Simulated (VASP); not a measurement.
# Cd (P6_3/mmc) in VASP: further runs

The runs below take Cd through single point, with PBE.

Everything below comes from runs of VASP 6.6.1. Logs are shortened: lines on timing, memory, paths and dates and some standing lists are left out, and cuts for length are marked.

## 1. The cell of the first run

Symmetry: P6_3/mmc, No. 194, hexagonal system. Conventional cell: a = 3.120 Å, b = 3.120 Å, c = 5.346 Å, α = 90.00°, β = 90.00°, γ = 120.00°. Within 4.1 Å of Cd (site symmetry -6m2) lie 12 Cd at 3.12 to 3.22 Å.

## 2. Single point, PBE

The input, INCAR:

```
SYSTEM = Cd
PREC     = Accurate       ! precision mode
ENCUT    = 520            ! plane-wave cutoff, eV
EDIFF    = 1E-6           ! SCF threshold, eV
ISMEAR   = -1             ! smearing method
SIGMA    = 0.1            ! smearing width, eV
LREAL    = .False.        ! projectors in reciprocal space
LASPH    = .True.         ! aspherical terms in the spheres
NELM     = 60             ! most SCF steps
ALGO     = Normal         ! electronic algorithm
ISIF     = 2              ! what is computed and relaxed
LWAVE    = .False.        ! write WAVECAR
LCHARG   = .True.         ! write CHGCAR
GGA      = PE             ! functional
LELF     = .True.         ! ELF
LVHAR    = .True.       
NBANDS   = 19             ! bands
```

The input, KPOINTS:

```
regular mesh
0
Gamma
  12 12 6
  0 0 0
```

The input, POSCAR:

```
Cd
1.0
    3.1200000000      0.0000000000      0.0000000000
   -1.5600000000      2.7019992598      0.0000000000
    0.0000000000      0.0000000000      5.3457511367
Cd
2
Direct
    0.0000000000      0.0000000000      0.0000000000
    0.3333333333      0.6666666667      0.5000000000
```

Potentials or basis: VASP PAW PBE potentials, release 64 (Cd).

Run with:

```sh
$ cat potpaw_PBE.64/Cd/POTCAR > POTCAR
$ mpirun -np 1 vasp_std > vasp.out
```

OUTCAR:

```text
SYSTEM = Cd
   PREC = Accurate
   ENCUT = 520
   EDIFF = 1E-6
   ISMEAR = -1
   LREAL = .False.
   LASPH = .True.
   NELM = 60
   ISIF = 2
   GGA = PE

 ion  position               nearest neighbor table
   1  0.000  0.000  0.000-   2 3.22   2 3.22   2 3.22   2 3.22   2 3.22   2 3.22
   2  0.333  0.667  0.500-   1 3.22   1 3.22   1 3.22   1 3.22   1 3.22   1 3.22

  LATTYP: Found a hexagonal cell.
 ALAT       =     3.1200000000
 C/A-ratio  =     1.7133817746

  Lattice vectors:

 A1 = (   3.1200000000,   0.0000000000,   0.0000000000)
 A2 = (  -1.5600000000,   2.7019992598,   0.0000000000)
 A3 = (   0.0000000000,   0.0000000000,   5.3457511367)

Analysis of symmetry for initial positions (statically):
=====================================================================
 Subroutine PRICEL returns:
 Original cell was already a primitive cell.

 Routine SETGRP: Setting up the symmetry group for a
 hexagonal supercell.

 Subroutine GETGRP returns: Found 24 space group operations
 (whereof 12 operations were pure point group operations)
 out of a pool of 24 trial point group operations.

The static configuration has the point symmetry D_3h.
 The point group associated with its full space group is D_6h.

Analysis of symmetry for dynamics (positions and initial velocities):
=====================================================================
 Subroutine PRICEL returns:
 Original cell was already a primitive cell.

 Routine SETGRP: Setting up the symmetry group for a
 hexagonal supercell.

 Subroutine GETGRP returns: Found 24 space group operations
 (whereof 12 operations were pure point group operations)
 out of a pool of 24 trial point group operations.

The dynamic configuration has the point symmetry D_3h.
 The point group associated with its full space group is D_6h.

 Subroutine INISYM returns: Found 24 space group operations
 (whereof 12 operations are pure point group operations),
 and found     1 'primitive' translations

----------------------------------------------------------------------------------------

                                     Primitive cell

  volume of cell :      45.0660

  direct lattice vectors                    reciprocal lattice vectors
     3.120000000  0.000000000  0.000000000     0.320512821  0.185048163  0.000000000
    -1.560000000  2.701999260  0.000000000     0.000000000  0.370096326  0.000000000
     0.000000000  0.000000000  5.345751137     0.000000000  0.000000000  0.187064451

[... 81 lines left out ...]
   ENCUT  =  520.0 eV  38.22 Ry    6.18 a.u.   5.80  5.80  9.94*2*pi/ulx,y,z
   NELM   =     60;   NELMIN=  2; NELMDL= -5     # of ELM steps
   EDIFF  = 0.1E-05   stopping-criterion for ELM
   LREAL  =      F    real-space projection
   EDIFFG = 0.1E-04   stopping-criterion for IOM
   NSW    =      0    number of steps for IOM
   IBRION =     -1    ionic relax: 0-MD 1-quasi-New 2-CG
   NFREE  =      0    steps in history (QN), initial steepest desc. (CG)
   ISIF   =      2    stress and relaxation
   ISYM   =      2    0-nonsym 1-usesym 2-fastsym
   POTIM  = 0.5000    time-step for ionic-motion
   TEBEG  =    0.0;   TEEND  =   0.0 temperature during run
   PSTRESS=    0.0 pullay stress
   NELECT =      24.0000    total number of electrons
   NUPDOWN=      -1.0000    fix difference up-down
   EMIN   =  10.00;   EMAX   =-10.00  energy-range for DOS
   EFERMI =   0.00;   METHOD = LEGACY
   ISMEAR =    -1;   SIGMA  =   0.10  broadening in eV -4-tet -1-fermi 0-gaus
   EFERMI_NEDOS =   21; number of points for ismear=-14 and -15
   IALGO  =     38    algorithm
   IMIX   =      4    mixing-type and parameters
     AMIX     =   0.40;   BMIX     =  1.00
     AMIX_MAG =   1.60;   BMIX_MAG =  1.00
  volume/ion in A,a.u.               =      22.53       152.06
  Fermi-wavevector in a.u.,A,eV,Ry     =   1.326974  2.507617 23.957952  1.760860
  Thomas-Fermi vector in A             =   2.456321
   LORBIT       =      0    0 simple, 1 ext, 2 COOP (PROOUT), +10 PAW based schemes
   GGA     = PE    functional components
   LHFCALC =     F    Hartree Fock is set to
   AEXX    =    0.0000 exact exchange contribution
   IVDW    =     0    specifies the selected vdW correction
   LEPSILON=     F    determine dielectric tensor
   LRPA    =     F    only Hartree local field effects (RPA)
 non-spin polarized calculation
  energy-cutoff  :      520.00
  volume of cell :       45.07
 maximum number of plane-waves:      1230
 NGX is ok and might be reduce to    24
   NGX = 11   NGY = 11   NGZ = 19

 number of electron      23.9999997 magnetization

 Free energy of the ion-electron system (eV)
  ---------------------------------------------------
  ext. energy  EPLUGINS =         0.00000000
  ---------------------------------------------------
  free energy    TOTEN  =        -1.47812431 eV

  energy without entropy =       -1.44903615  energy(sigma->0) =       -1.46358023

 E-fermi :   2.7608     XC(G=0): -10.8202

 val. band max:        2.7390390358   @ k =   0.4167   0.1667   0.5000
 cond. band min:       2.8063747821   @ k =   0.0833   0.0000   0.1667
 fundamental gap:      0.0673357463
 Fermi energy:         2.7607540354

 k-point     1 :       0.0000    0.0000    0.0000
  band No.  band energies     occupation
      1      -6.9256      2.00000
      2      -6.5528      2.00000
      3      -6.4143      2.00000
      4      -6.4143      2.00000
      5      -6.3427      2.00000
      6      -6.3427      2.00000
[... 505 lines left out ...]
      6      -6.2009      2.00000
[... 11 lines left out ...]
     18      14.2607      0.00000
     19      15.0817      0.00000

 [... further k-points ...]

------------------------ aborting loop because EDIFF is reached ----------------------------------------

  FORCE on cell =-STRESS in cart. coord.  units (eV):
  Direction    XX          YY          ZZ          XY          YZ          ZX
  --------------------------------------------------------------------------------------
  -------------------------------------------------------------------------------------
  Total        0.2263627      0.2263627      0.0588045      0.0000000     -0.0000000      0.0000000
  in kB        8.0476100      8.0476100      2.0906065      0.0000000     -0.0000000      0.0000000
  external PRESSURE =       6.0619422 kB  Pullay stress =       0.0000000 kB

 VOLUME and BASIS-vectors are now :
 -----------------------------------------------------------------------------
  energy-cutoff  :      520.00
  volume of cell :       45.07
      direct lattice vectors                 reciprocal lattice vectors
     3.120000000  0.000000000  0.000000000     0.320512821  0.185048163  0.000000000
    -1.560000000  2.701999260  0.000000000     0.000000000  0.370096326  0.000000000
     0.000000000  0.000000000  5.345751137     0.000000000  0.000000000  0.187064451

 POSITION                                       TOTAL-FORCE (eV/Angst)
 -----------------------------------------------------------------------------------
      0.00000      0.00000      0.00000         0.000000      0.000000      0.000000
     -0.00000      1.80133      2.67288         0.000000      0.000000      0.000000
 -----------------------------------------------------------------------------------
    total drift:                                0.000000     -0.000000     -0.000000

  FREE ENERGIE OF THE ION-ELECTRON SYSTEM (eV)
  ---------------------------------------------------
  free  energy   TOTEN  =        -1.4781243093 eV

  energy  without entropy=       -1.4490361475  energy(sigma->0) =       -1.46358023
```

Wall time 72 s (1 thread of AMD EPYC 7R13, shared host); peak memory 0.16 GiB.

Results:

```
Free energy            : -1.4781 eV
Pressure               : 0.6 GPa
Band gap on the k mesh : zero (bands 12 and 13 overlap by 3.50 eV)
```

## 3. Single point, PBE

This run uses another cell than the first one, of 23.53 Å³/atom.

The input, INCAR:

```
ALGO = Normal
EDIFF = 1E-6
ENCUT = 520
GGA = PE
ISIF = 2
ISMEAR = -1
LASPH = T
LCHARG = T
LELF = T
LREAL = F
LVHAR = T
LWAVE = F
NBANDS = 19
NELM = 80
PREC = Accurate
SIGMA = 0.1
```

The input, KPOINTS:

```
k-points
0
Gamma
  12 12 6
```

Edit POSCAR of step 2 so:

```diff
@@ -4,3 +4,3 @@
    -1.5600000000      2.7019992598      0.0000000000
-    0.0000000000      0.0000000000      5.3457511367
+    0.0000000000      0.0000000000      5.5814851485
 Cd
```

Potentials or basis: VASP PAW PBE potentials, release 64 (Cd).

Run with:

```sh
$ cat potpaw_PBE.64/Cd/POTCAR > POTCAR
$ mpirun -np 1 vasp_std > vasp.out
```

Wall time 77 s (1 thread of AMD EPYC 7R13, shared host); peak memory 0.16 GiB.

Results (log left out):

- Free energy: -1.4781 eV
- Pressure: -0.9 GPa
- Band gap on the k mesh: zero (bands 12 and 13 overlap by 3.58 eV)

Stress tensor (GPa, compression positive):
```
-1.40  0.00  0.00
 0.00 -1.40  0.00
 0.00  0.00 -0.04
```

Levels at points of the mesh, in eV from the Fermi level:
```csv
k point,band 9,band 10,band 11,band 12,band 13,band 14,band 15,band 16
"(0.00, 0.00, 0.00)",-8.45,-8.45,-8.36,-2.58,-2.54,11.36,13.06,13.06
"(0.50, 0.00, 0.00)",-8.29,-8.26,-2.31,-2.12,2.07,2.89,2.91,5.05
"(0.00, 0.00, 0.50)",-8.56,-8.56,-6.89,-6.89,4.25,4.25,13.88,13.88
"(0.50, 0.00, 0.50)",-8.27,-8.27,-1.43,-1.43,-0.32,-0.32,8.17,8.17
```

The gap in the log of VASP goes by the Fermi energy; the results here count the filled bands.